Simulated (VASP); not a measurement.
Consider the following.

```
NbN
1.0
    0.00000     2.19830     2.19830
    2.19830     0.00000     2.19830
    2.19830     2.19830     0.00000
Nb N
1 1
Direct
  0.00000   0.00000   0.00000
  0.50000   0.50000   0.50000
```

All values below come from MS2 meta-GGA, VASP's PBE PAW potentials (set 64) (plane waves; VASP 6.6.1). Settings: 520 eV cut-off, 16×16×16 Γ-centred mesh, tetrahedra with Blöchl corrections, potentials Nb_sv N.

Task: What does the run give for the energy per atom (σ→0), band gap (over mesh and band path) with the smallest direct gap where there is one?

Result: 
| Quantity | Value |
|---|---|
| band gap (over mesh and band path) | none (metal, semimetal or under 0.01 eV) |
| energy per atom (σ→0) | -11.146 eV/atom |

Only differences to runs with the same potentials and settings are physical.

The compound is NbN in the rock salt structure, the cubic δ form, which competes with hexagonal ones. It was relaxed first.
